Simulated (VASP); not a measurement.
# MnAl4 in VASP: single point with LDA

Aim: the single point of MnAl4 with LDA.

Program: VASP 6.6.1. These are calculated values, not measurements. Logs are shortened: lines on timing, memory, paths and dates and some standing lists are left out, and cuts for length are marked.

**1. The cell of the first run**

The cell holds a slab with vacuum, 10 atoms: a = 5.728 Å, b = 2.864 Å, c = 26.353 Å, α = 90.00°, β = 90.00°, γ = 60.00°.

**2. Single point, LDA, collinear spin, antiferromagnetic start**

The input, INCAR:

```
ALGO = Normal ; DIPOL = 0.5 0.5 0.497
EDIFF = 1E-6 ; ENCUT = 520
GGA = CA ; IDIPOL = 3
ISIF = 2 ; ISMEAR = -1
ISPIN = 2 ; KPAR = 8
LASPH = T ; LCHARG = F
LDIPOL = T ; LMAXMIX = 4
LORBIT = 11 ; LREAL = F
LWAVE = F ; MAGMOM = 0 0 0 0 0 0 0 0 3 -3
NBANDS = 40 ; NELM = 150
PREC = Accurate ; SIGMA = 0.05
```

The input, KPOINTS:

```
k-points
0
Gamma
  12 24 1
```

The input, POSCAR:

```
MnAl4
1.0
    5.7275649276      0.0000000000      0.0000000000
    1.4318912319      2.4801083646      0.0000000000
    0.0000000000      0.0000000000     26.3530743609
Al Mn
8 2
Direct
    0.3333333300      0.6666666700      0.3225430128
    0.8333333300      0.6666666700      0.3225430128
    0.0000000000      0.0000000000      0.4112715064
    0.5000000000      0.0000000000      0.4112715064
    0.1670244324      0.3349242521      0.4983308157
    0.6670244261      0.3349242566      0.4983308175
    0.3352827969      0.6679143157      0.5863524511
    0.8352829102      0.6679142051      0.5863524695
   -0.0084280325      0.0110278973      0.6658067967
    0.4915719278      0.0110279361      0.6658068225
```

Potentials or basis: VASP PAW LDA potentials, release 64 (Al, Mn_pv).

On the command line:

```bash
$ cat potpaw_LDA.64/Al/POTCAR potpaw_LDA.64/Mn_pv/POTCAR > POTCAR
$ mpirun -np 8 vasp_std > vasp.out
```

OUTCAR:

```text
EDIFF = 1E-6
   ENCUT = 520
   GGA = CA
   ISIF = 2
   ISMEAR = -1
   ISPIN = 2
   LASPH = T
   LORBIT = 11
   LREAL = F
   NELM = 150
   PREC = Accurate

 ion  position               nearest neighbor table
   1  0.333  0.667  0.323-   3 2.86   2 2.86   2 2.86   2 2.86   2 2.86   4 2.86   4 2.86
   2  0.833  0.667  0.323-   4 2.86   1 2.86   1 2.86   1 2.86   1 2.86   3 2.86   3 2.86
   3  0.000  0.000  0.411-   5 2.83   6 2.83   5 2.83   1 2.86   4 2.86   4 2.86   4 2.86   4 2.86
                             2 2.86   2 2.86
   4  0.500  0.000  0.411-   6 2.83   5 2.83   6 2.83   2 2.86   3 2.86   3 2.86   3 2.86   3 2.86
                             1 2.86   1 2.86
   5  0.167  0.335  0.498-   3 2.83   4 2.83   3 2.83   8 2.84   7 2.85   7 2.85   6 2.86   6 2.86
                             6 2.86   6 2.86
   6  0.667  0.335  0.498-   4 2.83   3 2.83   4 2.83   7 2.84   8 2.85   8 2.85   5 2.86   5 2.86
                             5 2.86   5 2.86
   7  0.335  0.668  0.586-  10 2.65  10 2.65   9 2.70   6 2.84   5 2.85   5 2.85   8 2.86   8 2.86
                             8 2.86   8 2.86
   8  0.835  0.668  0.586-   9 2.65   9 2.65  10 2.70   5 2.84   6 2.85   6 2.85   7 2.86   7 2.86
                             7 2.86   7 2.86
   9  0.992  0.011  0.666-   8 2.65   8 2.65   7 2.70  10 2.86  10 2.86  10 2.86  10 2.86
  10  0.492  0.011  0.666-   7 2.65   7 2.65   8 2.70   9 2.86   9 2.86   9 2.86   9 2.86

  LATTYP: Found a simple orthorhombic cell.
 ALAT       =     2.8637824638
 B/A-ratio  =     1.7320508076
 C/A-ratio  =     9.2021914003

  Lattice vectors:

 A1 = (  -1.4318912319,  -2.4801083646,   0.0000000000)
 A2 = (   4.2956736957,  -2.4801083646,   0.0000000000)
 A3 = (   0.0000000000,   0.0000000000,  26.3530743609)

Analysis of symmetry for initial positions (statically):
=====================================================================
 Subroutine PRICEL returns following result:

  LATTYP: Found a hexagonal cell.
 ALAT       =     2.8637824638
 C/A-ratio  =     9.2021914003
[... 12 lines left out ...]
 Subroutine GETGRP returns: Found  1 space group operations
 (whereof  1 operations were pure point group operations)
 out of a pool of  8 trial point group operations.

The static configuration has the point symmetry C_1 .

Analysis of symmetry for dynamics (positions and initial velocities):
=====================================================================
 Subroutine PRICEL returns following result:

  LATTYP: Found a hexagonal cell.
 ALAT       =     2.8637824638
 C/A-ratio  =     9.2021914003
[... 12 lines left out ...]
 Subroutine GETGRP returns: Found  1 space group operations
 (whereof  1 operations were pure point group operations)
 out of a pool of  8 trial point group operations.

[... 196 lines left out ...]
      1     -48.3260      1.00000
      2     -48.2615      1.00000
      3     -48.0525      1.00000
      4     -45.1156      1.00000
      5     -45.0748      1.00000
      6     -44.9572      1.00000
[... 949 lines left out ...]
     36       5.0447      0.00000
     37       5.1192      0.00000

 [... further k-points ...]

 spin component 2

 k-point     1 :       0.0000    0.0000    0.0000
  band No.  band energies     occupation
      1     -48.3260      1.00000
      2     -48.2615      1.00000
      3     -48.0525      1.00000
      4     -45.1156      1.00000
      5     -45.0748      1.00000
      6     -44.9572      1.00000
[... 949 lines left out ...]
     36       5.0444      0.00000
     37       5.1192      0.00000

 [... further k-points ...]

 [bands above 37 left out]

------------------------ aborting loop because EDIFF is reached ----------------------------------------

 vacuum level on the upper side and lower side of the slab       (xc-potential included)         0.244        -0.385

  FORCE on cell =-STRESS in cart. coord.  units (eV):
  Direction    XX          YY          ZZ          XY          YZ          ZX
  --------------------------------------------------------------------------------------
  -------------------------------------------------------------------------------------
  Total       -9.0050828     -8.8036191     -4.3187923      0.1752326     -0.0187499     -0.0088289
  in kB      -38.5412973    -37.6790429    -18.4842119      0.7499867     -0.0802487     -0.0377872
  external PRESSURE =     -31.5681840 kB  Pullay stress =       0.0000000 kB

 VOLUME and BASIS-vectors are now :
 -----------------------------------------------------------------------------
  energy-cutoff  :      520.00
  volume of cell :      374.34
      direct lattice vectors                 reciprocal lattice vectors
     5.727564928  0.000000000  0.000000000     0.174594267 -0.100802047  0.000000000
     1.431891232  2.480108365  0.000000000     0.000000000  0.403208188  0.000000000
     0.000000000  0.000000000 26.353074361     0.000000000  0.000000000  0.037946237

 POSITION                                       TOTAL-FORCE (eV/Angst)
 -----------------------------------------------------------------------------------
      2.86378      1.65341      8.50000        -0.000581      0.000327      0.132355
      5.72756      1.65341      8.50000        -0.000581      0.000327      0.132355
      0.00000      0.00000     10.83827        -0.000666      0.004648      0.000600
      2.86378      0.00000     10.83827        -0.000666      0.004648      0.000600
      1.43622      0.83065     13.13255        -0.003061     -0.000015      0.039366
      4.30000      0.83065     13.13255        -0.003061     -0.000015      0.039366
      2.87673      1.65650     15.45219         0.012872     -0.012195      0.384049
      5.74052      1.65650     15.45219         0.012872     -0.012195      0.384049
      5.69508      0.02735     17.54606        -0.008563      0.007235     -0.556370
      2.83130      0.02735     17.54606        -0.008563      0.007235     -0.556370
 -----------------------------------------------------------------------------------
    total drift:                                0.000356      0.000359      0.001089

  FREE ENERGIE OF THE ION-ELECTRON SYSTEM (eV)
  ---------------------------------------------------
  free  energy   TOTEN  =       -49.4743441204 eV

  energy  without entropy=      -49.4173225709  energy(sigma->0) =      -49.44583335

 vacuum level on the upper side and lower side of the slab         5.542         4.940

 total charge

# of ion       s       p       d       tot
------------------------------------------
    1        0.468   0.309   0.000   0.777
    2        0.468   0.309   0.000   0.777
    3        0.441   0.350   0.000   0.792
    4        0.441   0.350   0.000   0.792
    5        0.442   0.350   0.000   0.792
    6        0.442   0.350   0.000   0.792
    7        0.436   0.361   0.000   0.796
    8        0.436   0.361   0.000   0.796
    9        0.324   6.186   4.989  11.499
   10        0.324   6.186   4.989  11.499
--------------------------------------------------
tot          4.222  15.110   9.979  29.310

 magnetization (x)

# of ion       s       p       d       tot
------------------------------------------
    1       -0.000   0.002   0.000   0.002
    2        0.000  -0.002   0.000  -0.002
    3       -0.001  -0.001   0.000  -0.002
    4        0.001   0.001   0.000   0.002
    5       -0.003  -0.003   0.000  -0.005
    6        0.003   0.003   0.000   0.005
    7        0.006   0.009   0.000   0.015
    8       -0.006  -0.009   0.000  -0.015
    9        0.039   0.030   3.207   3.275
   10       -0.039  -0.030  -3.207  -3.275
--------------------------------------------------
tot          0.000   0.000   0.000   0.000
```

stdout:

```text
POSCAR found type information on POSCAR AlMn
 POSCAR found :  2 types and      10 ions
 scaLAPACK will be used
 -----------------------------------------------------------------------------
|                                                                             |
|           W    W    AA    RRRRR   N    N  II  N    N   GGGG   !!!           |
|           W    W   A  A   R    R  NN   N  II  NN   N  G    G  !!!           |
|           W    W  A    A  R    R  N N  N  II  N N  N  G       !!!           |
|           W WW W  AAAAAA  RRRRR   N  N N  II  N  N N  G  GGG   !            |
|           WW  WW  A    A  R   R   N   NN  II  N   NN  G    G                |
|           W    W  A    A  R    R  N    N  II  N    N   GGGG   !!!           |
|                                                                             |
|     For optimal performance we recommend to set                             |
|     This setting can greatly improve the performance of VASP for DFT.       |
|     The default, NCORE=1 might be grossly inefficient on modern             |
|     multi-core architectures or massively parallel machines. Do your        |
|     Unfortunately you need to use the default for GW and RPA                |
|     calculations (for HF NCORE is supported but not extensively tested      |
|     yet).                                                                   |
|                                                                             |
 -----------------------------------------------------------------------------

 LDA part: xc-table for (Slater(with rela. corr.)+CA(PZ))
 , standard interpolation
 POSCAR, INCAR and KPOINTS ok, starting setup
 FFT: planning ... GRIDC
 FFT: planning ... GRID_SOFT
 FFT: planning ... GRID
 WAVECAR not read
 entering main loop
```

It took 45 min on 8 MPI ranks of Intel Xeon 6975P-C (Granite Rapids), shared host; peak memory 2.5 GiB.

Results:

```yaml
Free_energy: -49.4743 eV
Largest_force: 0.556 eV/Å
Band_gap_on_the_k_mesh: zero (filled and empty bands overlap)
Net_moment: 0.00 μB per cell
Site_moments: Al +0.00, -0.00, -0.01, +0.01 (each value once); Mn +3.27, -3.27 μB
Valence_electrons_inside_the_program's_atomic_spheres: Al 0.78, 0.79, 0.80 (each value once); Mn 11.50
```

Forces in eV/Å, atoms in the order of the input:
```
Al  -0.001  0.000  0.132
Al  -0.001  0.000  0.132
Al  -0.001  0.005  0.001
Al  -0.001  0.005  0.001
Al  -0.003  0.000  0.039
Al  -0.003  0.000  0.039
Al   0.013 -0.012  0.384
Al   0.013 -0.012  0.384
Mn  -0.009  0.007 -0.556
Mn  -0.009  0.007 -0.556
```

Levels at points of the mesh, in eV from the Fermi level:
Spin up:
```
           k point  band 22  band 23  band 24  band 25  band 26  band 27  band 28  band 29
(0.00, 0.00, 0.00)    -1.49    -1.46    -0.64    -0.44    -0.19    -0.02     0.94     1.00
(0.50, 0.00, 0.00)    -1.08    -0.95    -0.10     0.30     0.62     1.29     1.41     1.66
(0.00, 0.50, 0.00)    -1.79    -1.25    -0.86    -0.56    -0.34    -0.01     0.65     0.70
(0.50, 0.50, 0.00)    -0.77    -0.72    -0.67    -0.50    -0.19    -0.10     0.31     0.37
```
Spin down:
```csv
k point,band 21,band 22,band 23,band 24,band 25,band 26,band 27,band 28,band 29,band 30
"(0.00, 0.00, 0.00)",-1.53,-1.49,-1.46,-0.64,-0.44,-0.19,-0.02,0.94,1.00,1.30
"(0.50, 0.00, 0.00)",-1.37,-1.08,-0.95,-0.10,0.30,0.62,1.29,1.41,1.66,1.67
"(0.00, 0.50, 0.00)",-1.83,-1.79,-1.25,-0.86,-0.56,-0.34,-0.01,0.65,0.70,0.90
"(0.50, 0.50, 0.00)",-0.84,-0.77,-0.72,-0.67,-0.50,-0.19,-0.10,0.31,0.37,0.65
```

Caveat: the antiferromagnetic order is the one typed at the start, and another may lie lower.
